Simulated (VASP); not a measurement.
# P in VASP: further runs

P is run at these levels: PBE, HSE06; tasks: single point.

Program: VASP 6.6.1. These are calculated values, not measurements. Logs are shortened: lines on timing, memory, paths and dates and some standing lists are left out, and cuts for length are marked.

### Step 1. The cell of the first run

The cell holds a slab with vacuum, 2 atoms: a = 3.281 Å, b = 3.355 Å, c = 25.700 Å, α = 90.00°, β = 90.00°, γ = 119.27°.

### Step 2. Single point, PBE (uniaxial y strain +3.0%)

INCAR reads:

```
ALGO = Normal ; DIPOL = 0.5 0.5 0.500
EDIFF = 1E-6 ; ENCUT = 520
GGA = PE ; IDIPOL = 3
ISIF = 2 ; ISMEAR = 0
LASPH = T ; LCHARG = F
LDIPOL = T ; LREAL = F
LUSENCCL = F ; LWAVE = F
NBANDS = 12 ; NELM = 60
PREC = Accurate ; SIGMA = 0.01
```

KPOINTS reads:

```
k-points
0
Gamma
  6 6 1
```

POSCAR reads:

```
P
1.0
    3.2807692627      0.0000000000      0.0000000000
   -1.6403846314      2.9264664112      0.0000000000
    0.0000000000      0.0000000000     25.7000000000
P
2
Direct
    0.3339049278      0.6678098557      0.4760952524
    0.6660950722      0.3321901443      0.5239047476
```

Potentials or basis: VASP PAW PBE potentials, release 64 (P).

Started as:

```bash
$ cat potpaw_PBE.64/P/POTCAR > POTCAR
$ mpirun -np 1 vasp_std > vasp.out
```

OUTCAR:

```text
EDIFF = 1E-6
   ENCUT = 520
   GGA = PE
   ISIF = 2
   ISMEAR = 0
   LASPH = T
   LREAL = F
   NELM = 60
   PREC = Accurate

 ion  position               nearest neighbor table
   1  0.334  0.668  0.476-   2 2.27   2 2.27   2 2.30
   2  0.666  0.332  0.524-   1 2.27   1 2.27   1 2.30

  LATTYP: Found a base centered orthorhombic cell.
 ALAT       =     3.2807692627
 B/A-ratio  =     1.7840123318
 C/A-ratio  =     7.8335286459

  Lattice vectors:

 A1 = (   1.6403846314,  -2.9264664112,   0.0000000000)
 A2 = (   1.6403846313,   2.9264664112,   0.0000000000)
 A3 = (   0.0000000000,   0.0000000000,  25.7000000000)

Analysis of symmetry for initial positions (statically):
=====================================================================
 Subroutine PRICEL returns:
 Original cell was already a primitive cell.

 Routine SETGRP: Setting up the symmetry group for a
 base centered orthorhombic supercell.

 Subroutine GETGRP returns: Found  4 space group operations
 (whereof  4 operations were pure point group operations)
 out of a pool of  8 trial point group operations.

The static configuration has the point symmetry C_2h.

Analysis of symmetry for dynamics (positions and initial velocities):
=====================================================================
 Subroutine PRICEL returns:
 Original cell was already a primitive cell.

 Routine SETGRP: Setting up the symmetry group for a
 base centered orthorhombic supercell.

 Subroutine GETGRP returns: Found  4 space group operations
 (whereof  4 operations were pure point group operations)
 out of a pool of  8 trial point group operations.

The dynamic configuration has the point symmetry C_2h.

 Subroutine INISYM returns: Found  4 space group operations
 (whereof  4 operations are pure point group operations),
 and found     1 'primitive' translations

----------------------------------------------------------------------------------------

                                     Primitive cell

  volume of cell :     246.7473

  direct lattice vectors                    reciprocal lattice vectors
     3.280769263  0.000000000  0.000000000     0.304806562  0.170854515 -0.000000000
    -1.640384631  2.926466411  0.000000000     0.000000000  0.341709030  0.000000000
     0.000000000  0.000000000 25.700000000     0.000000000 -0.000000000  0.038910506

  length of vectors
     3.280769263  3.354857284 25.700000000     0.349425680  0.341709030  0.038910506

  position of ions in fractional coordinates (direct lattice)
     0.333904928  0.667809856  0.476095252
     0.666095072  0.332190144  0.523904748

  ion indices of the primitive-cell ions
   primitive index   ion index
                 1           1
                 2           2

----------------------------------------------------------------------------------------

 KPOINTS: k-points

Automatic generation of k-mesh.
 Grid dimensions read from file:
 generate k-points for:    6    6    1

 Generating k-lattice:

  Cartesian coordinates                     Fractional coordinates (reciprocal lattice)
     0.050801094  0.028475753 -0.000000000     0.166666667  0.000000000  0.000000000
     0.000000000  0.056951505  0.000000000     0.000000000  0.166666667  0.000000000
     0.000000000 -0.000000000  0.038910506     0.000000000  0.000000000  1.000000000

  Length of vectors
     0.058237613  0.056951505  0.038910506

  Shift w.r.t. Gamma in fractional coordinates (k-lattice)
     0.000000000  0.000000000  0.000000000

 Subroutine IBZKPT returns following result:
 ===========================================

 Found     13 irreducible k-points:

 Following reciprocal coordinates:
            Coordinates               Weight
  0.000000  0.000000  0.000000      1.000000
  0.166667  0.000000  0.000000      4.000000
  0.333333  0.000000  0.000000      4.000000
  0.500000  0.000000  0.000000      2.000000
  0.000000  0.166667  0.000000      2.000000
  0.166667  0.166667  0.000000      4.000000
  0.333333  0.166667  0.000000      4.000000
  0.500000  0.166667  0.000000      4.000000
 -0.333333  0.166667  0.000000      2.000000
  0.000000  0.333333  0.000000      2.000000
  0.166667  0.333333  0.000000      4.000000
  0.333333  0.333333  0.000000      2.000000
  0.000000  0.500000  0.000000      1.000000
   k-points           NKPTS =     13   k-points in BZ     NKDIM =     13   number of bands    NBANDS=     12
   number of dos      NEDOS =    301   number of ions     NIONS =      2
   total plane-waves  NPLWV = 129024
   dimension x,y,z NGX =    24 NGY =   28 NGZ =  192
   dimension x,y,z NGXF=    48 NGYF=   56 NGZF=  384
   ions per type =               2
   NGX,Y,Z   is equivalent  to a cutoff of  12.16, 13.88, 12.42 a.u.
   NGXF,Y,Z  is equivalent  to a cutoff of  24.32, 27.75, 24.84 a.u.
 SYSTEM =  unknown system
   PREC   = accura    normal or accurate (medium, high low for compatibility)
   ISTART =      0    job   : 0-new  1-cont  2-samecut
   ICHARG =      2    charge: 1-file 2-atom 10-const
   ISPIN  =      1    spin polarized calculation?
   LNONCOLLINEAR =      F non collinear calculations
   LSORBIT =      F    spin-orbit coupling
   LASPH  =      T    aspherical Exc in radial PAW
   ENCUT  =  520.0 eV  38.22 Ry    6.18 a.u.   6.10  6.24 47.78*2*pi/ulx,y,z
   NELM   =     60;   NELMIN=  2; NELMDL= -5     # of ELM steps
   EDIFF  = 0.1E-05   stopping-criterion for ELM
   LREAL  =      F    real-space projection
   EDIFFG = 0.1E-04   stopping-criterion for IOM
   NSW    =      0    number of steps for IOM
   IBRION =     -1    ionic relax: 0-MD 1-quasi-New 2-CG
   NFREE  =      0    steps in history (QN), initial steepest desc. (CG)
   ISIF   =      2    stress and relaxation
   ISYM   =      2    0-nonsym 1-usesym 2-fastsym
   POTIM  = 0.5000    time-step for ionic-motion
   TEBEG  =    0.0;   TEEND  =   0.0 temperature during run
   PSTRESS=    0.0 pullay stress
   NELECT =      10.0000    total number of electrons
   NUPDOWN=      -1.0000    fix difference up-down
   EMIN   =  10.00;   EMAX   =-10.00  energy-range for DOS
   EFERMI =   0.00;   METHOD = LEGACY
   ISMEAR =     0;   SIGMA  =   0.01  broadening in eV -4-tet -1-fermi 0-gaus
   EFERMI_NEDOS =   21; number of points for ismear=-14 and -15
   IALGO  =     38    algorithm
   IMIX   =      4    mixing-type and parameters
     AMIX     =   0.40;   BMIX     =  1.00
     AMIX_MAG =   1.60;   BMIX_MAG =  1.00
  volume/ion in A,a.u.               =     123.37       832.57
  Fermi-wavevector in a.u.,A,eV,Ry     =   0.562329  1.062648  4.302356  0.316214
  Thomas-Fermi vector in A             =   1.599003
   LORBIT       =      0    0 simple, 1 ext, 2 COOP (PROOUT), +10 PAW based schemes
   GGA     = PE    functional components
   LHFCALC =     F    Hartree Fock is set to
   AEXX    =    0.0000 exact exchange contribution
   IVDW    =     0    specifies the selected vdW correction
   LEPSILON=     F    determine dielectric tensor
   LRPA    =     F    only Hartree local field effects (RPA)
 non-spin polarized calculation
 Gauss-broadening in eV      SIGMA  =   0.01
  energy-cutoff  :      520.00
  volume of cell :      246.75
 maximum number of plane-waves:      6681
   NGX = 13   NGY = 13   NGZ = 95

 number of electron      10.0000000 magnetization

 dipolmoment           0.000000      0.000000     -0.000000 electrons x Angstroem

 number of electron       9.9999999 magnetization

 dipolmoment           0.000000      0.000000      0.000000 electrons x Angstroem

 Free energy of the ion-electron system (eV)
  ---------------------------------------------------
  ext. energy  EPLUGINS =         0.00000000
  ---------------------------------------------------
  free energy    TOTEN  =       -10.69128850 eV

  energy without entropy =      -10.69128850  energy(sigma->0) =      -10.69128850

 E-fermi :  -4.2139     XC(G=0):  -2.0271

 val. band max:       -4.3210331369   @ k =  -0.3333   0.1667   0.0000
 cond. band min:      -2.5957761234   @ k =   0.3333   0.0000   0.0000
 fundamental gap:      1.7252570135
 Fermi energy:        -4.2138725446

 k-point     1 :       0.0000    0.0000    0.0000
  band No.  band energies     occupation
      1     -18.2776      2.00000
      2     -10.6595      2.00000
      3      -4.8371      2.00000
      4      -4.6343      2.00000
      5      -4.5560      2.00000
      6      -1.2223      0.00000
      7      -0.5967      0.00000
      8      -0.4999      0.00000
      9       1.0048      0.00000
     10       1.5032      0.00000
     11       1.9432      0.00000
     12       2.1995      0.00000

 k-point     2 :       0.1667    0.0000    0.0000
  band No.  band energies     occupation
      1     -17.8418      2.00000
      2     -10.4475      2.00000
      3      -6.9687      2.00000
      4      -5.5149      2.00000
      5      -4.4491      2.00000
      6      -1.6987      0.00000
      7       0.1680      0.00000
      8       1.0685      0.00000
      9       1.5280      0.00000
     10       1.9937      0.00000
     11       2.4258      0.00000
     12       2.7072      0.00000

 k-point     3 :       0.3333    0.0000    0.0000
  band No.  band energies     occupation
      1     -16.5851      2.00000
      2     -11.3974      2.00000
      3      -8.2871      2.00000
      4      -6.4850      2.00000
      5      -4.6230      2.00000
      6      -2.5958      0.00000
      7      -0.2205      0.00000
      8       0.7973      0.00000
      9       2.8920      0.00000
     10       2.9856      0.00000
     11       3.7773      0.00000
     12       4.1454      0.00000
[... 121 lines left out ...]
 k-point    12 :       0.3333    0.3333    0.0000
  band No.  band energies     occupation
      1     -14.1014      2.00000
      2     -13.8721      2.00000
      3      -9.6019      2.00000
      4      -6.1441      2.00000
      5      -6.0408      2.00000
      6      -2.0972      0.00000
      7       1.0579      0.00000
      8       1.2067      0.00000
      9       3.7938      0.00000
     10       4.7931      0.00000
     11       5.1532      0.00000
     12       5.6277      0.00000

 k-point    13 :       0.0000    0.5000    0.0000
  band No.  band energies     occupation
      1     -15.4603      2.00000
      2     -13.2764      2.00000
      3      -7.5218      2.00000
      4      -6.4726      2.00000
      5      -5.7331      2.00000
      6      -2.1835      0.00000
      7      -0.7851      0.00000
      8       1.0451      0.00000
      9       2.0727      0.00000
     10       5.1490      0.00000
     11       5.2075      0.00000
     12       5.6221      0.00000

------------------------ aborting loop because EDIFF is reached ----------------------------------------

 vacuum level on the upper side and lower side of the slab       (xc-potential included)        -0.011        -0.011

  FORCE on cell =-STRESS in cart. coord.  units (eV):
  Direction    XX          YY          ZZ          XY          YZ          ZX
  --------------------------------------------------------------------------------------
  -------------------------------------------------------------------------------------
  Total       -0.1076322     -1.2447135     -0.1106713      0.0000000      0.0038685     -0.0000000
  in kB       -0.6988765     -8.0821631     -0.7186102      0.0000000      0.0251187     -0.0000000
  external PRESSURE =      -3.1665500 kB  Pullay stress =       0.0000000 kB

 VOLUME and BASIS-vectors are now :
 -----------------------------------------------------------------------------
  energy-cutoff  :      520.00
  volume of cell :      246.75
      direct lattice vectors                 reciprocal lattice vectors
     3.280769263  0.000000000  0.000000000     0.304806562  0.170854515 -0.000000000
    -1.640384631  2.926466411  0.000000000     0.000000000  0.341709030  0.000000000
     0.000000000  0.000000000 25.700000000     0.000000000 -0.000000000  0.038910506

 POSITION                                       TOTAL-FORCE (eV/Angst)
 -----------------------------------------------------------------------------------
     -0.00000      1.95432     12.23565         0.000000     -0.003131      0.084019
      1.64038      0.97214     13.46435        -0.000000      0.003131     -0.084019
 -----------------------------------------------------------------------------------
    total drift:                               -0.000000     -0.000000      0.000000

  FREE ENERGIE OF THE ION-ELECTRON SYSTEM (eV)
  ---------------------------------------------------
  free  energy   TOTEN  =       -10.6912884984 eV

  energy  without entropy=      -10.6912884984  energy(sigma->0) =      -10.69128850

 vacuum level on the upper side and lower side of the slab         1.750         1.750
```

Run time: 35 s. Hardware: 1 × NVIDIA H100 80GB with 1 thread of AMD EPYC 7R13 (Zen 3), shared host; peak memory 1.3 GiB.

Results:

| Property | Result |
| --- | --- |
| Free energy | -10.6913 eV |
| Largest force | 0.084 eV/Å |
| Band gap on the k mesh | 1.73 eV (least direct gap 2.03 eV) |

Forces in eV/Å, atoms in the order of the input:
```
P    0.000 -0.003  0.084
P    0.000  0.003 -0.084
```

Levels at points of the mesh, in eV from the valence-band top:
```tsv
k point	band 3	band 4	band 5	band 6	band 7	band 8
(0.00, 0.00, 0.00)	-0.52	-0.31	-0.24	3.10	3.72	3.82
(0.50, 0.00, 0.00)	-3.13	-2.53	-1.33	1.75	3.57	5.06
(0.00, 0.50, 0.00)	-3.20	-2.15	-1.41	2.14	3.54	5.37
```

Caveat: the cell differs from its parent crystal (uniaxial y strain +3.0%).

### Step 3. Single point, HSE06 (biaxial xy strain +1.0%)

POSCAR reads:

```
P
1.0
    3.3135769554      0.0000000000      0.0000000000
   -1.6567884777      2.8696418207      0.0000000000
    0.0000000000      0.0000000000     25.7000000000
P
2
Direct
    0.3333333333      0.6666666667      0.4760319891
    0.6666666667      0.3333333333      0.5239680109
```

INCAR.step1 reads:

```
ALGO = Normal ; DIPOL = 0.5 0.5 0.500
EDIFF = 1E-5 ; ENCUT = 520
GGA = PE ; IDIPOL = 3
ISIF = 2 ; ISMEAR = 0
LASPH = True ; LCHARG = False
LDIPOL = True ; LREAL = False
LUSENCCL = False ; LWAVE = True
NBANDS = 12 ; NELM = 60
PREC = Accurate ; SIGMA = 0.01
```

INCAR.step2 reads:

```
ALGO = Normal ; DIPOL = 0.5 0.5 0.500
EDIFF = 1E-6 ; ENCUT = 520
GGA = PE ; HFSCREEN = 0.2079
IDIPOL = 3 ; ISIF = 2
ISMEAR = 0 ; ISTART = 1
LASPH = True ; LCHARG = False
LDIPOL = True ; LHFCALC = True
LREAL = False ; LUSENCCL = False
LWAVE = False ; NBANDS = 12
NELM = 60 ; PREC = Accurate
PRECFOCK = Normal ; SIGMA = 0.01
```

KPOINTS is that of step 2.

Potentials or basis: VASP PAW PBE potentials, release 64 (P).

Started as:

```bash
$ cat potpaw_PBE.64/P/POTCAR > POTCAR
$ cp INCAR.step1 INCAR
$ mpirun -np 1 vasp_std > vasp.out
$ cp INCAR.step2 INCAR
$ mpirun -np 1 vasp_std > vasp.out
```

Wall time 5.7 min (1 × NVIDIA H100 80GB with 1 thread of AMD EPYC 7R13 (Zen 3), shared host); peak memory 1.3 GiB.

The run converged. Its results:

```
Free energy            : -12.8067 eV
Largest force          : 0.552 eV/Å
Band gap on the k mesh : 2.71 eV (least direct gap 3.01 eV)
```

Forces in eV/Å, atoms in the order of the input:
```
P    0.000  0.000  0.552
P    0.000  0.000 -0.552
```

Levels at points of the mesh, in eV from the valence-band top:
```
           k point  band 3  band 4  band 5  band 6  band 7  band 8
(0.00, 0.00, 0.00)   -0.34   -0.21   -0.21    4.54    4.79    4.79
(0.50, 0.00, 0.00)   -3.42   -2.49   -1.40    2.78    4.45    6.40
```

Caveat: the cell differs from its parent crystal (biaxial xy strain +1.0%); the PAW data sets were made with another functional, which shifts forces and pressure a little.

(Continued in part 2 of 2.)
